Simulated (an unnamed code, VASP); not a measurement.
One calculation of Zr2CrN2, two programs

```xyz
10
Lattice="3.2062 0.0000 0.0000 0.0000 3.2062 0.0000 0.0000 0.0000 11.9096" Properties=species:S:1:pos:R:3 pbc="T T T"
Zr    0.0000    1.6031   10.7103
Zr    0.0000    1.6031    3.5045
Zr    1.6031    0.0000    8.4051
Zr    1.6031    0.0000    1.1993
Cr    0.0000    1.6031    6.5364
Cr    1.6031    0.0000    5.3733
N     0.0000    1.6031    8.4998
N     0.0000    1.6031    1.1393
N     1.6031    0.0000   10.7703
N     1.6031    0.0000    3.4098
```

Alike in both runs: functional PBE; k mesh 10 × 10 × 4; occupations gaussian, width 0.1 eV; no spin polarisation.

The unnamed code relaxed the structure, and its values are those at the end. VASP's run is a single point on that final structure, the one shown.

```csv
,VASP,unnamed code
version,VASP 6.6.1,unnamed code
potentials or method,"VASP PAW PBE potentials, release 64 (Zr_sv, Cr_pv, N)","scalar-relativistic, plane waves, PAW"
plane-wave cutoff (eV),520,420
valence electrons in the cell,92,96
```

```tsv
	VASP	unnamed code	unnamed code less VASP
gap on the k mesh at the Fermi level (eV)	none	none	-
pressure (GPa)	0.3	0.0	-0.33
rms of the force components (eV/Å)	0.015	0.000	-0.0150
```

A gap of «none» marks a metal or a gap that the smearing closes. The functional is the same, so the differences come from potentials, cutoffs and numerics. The two sets of potentials don't hold the same shells in valence.

Caveats: the run has no spin polarisation. Spin polarisation is off, so any magnetic state and its effect on volume and gap are missing.

Time and hardware:

- unnamed code: 30 s of wall time on 3 threads of an Intel Xeon 6975P-C (Granite Rapids), started by `dft run input.yaml --threads 3 --pin off --max-ram 7680MiB --backend cpu --events-out ev --progress --plain --runs-dir out`.

Each time is that of a single run on a host shared with other jobs, which can slow it. The unnamed code's time covers its whole relaxation, of 6 steps. The unnamed code was a development build. These times show the scale of the cost.
